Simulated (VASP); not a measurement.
Input:

```
CELL_PARAMETERS angstrom
      0.00000     2.18970     2.18970
      2.18970     0.00000     2.18970
      2.18970     2.18970     0.00000
ATOMIC_POSITIONS crystal
  Si 0.00000 0.00000 0.00000
  C  0.21575 0.21575 0.28425
```

Method: PBE GGA, VASP's PBE PAW potentials (set 64) (plane waves; VASP). Numerical set-up: 600 eV cut-off, 10×10×10 Γ-centred mesh, Gaussian smearing of 0.050 eV, potentials Si C.

Which forces act on the atoms, in eV/Å?

```
atom     Fx     Fy      Fz
----  -----  -----  ------
Si1   0.000  0.000  -2.708
C2    0.000  0.000   2.708
```

Give the stress tensor in GPa (positive for a compressed cell).

```
 3.62   8.86   0.00
 8.86   3.62   0.00
 0.00   0.00  -0.19
```
The pressure is its mean diagonal, 2.35 GPa.

The compound is SiC in the zinc blende structure. This cell was strained or had an atom moved on purpose.
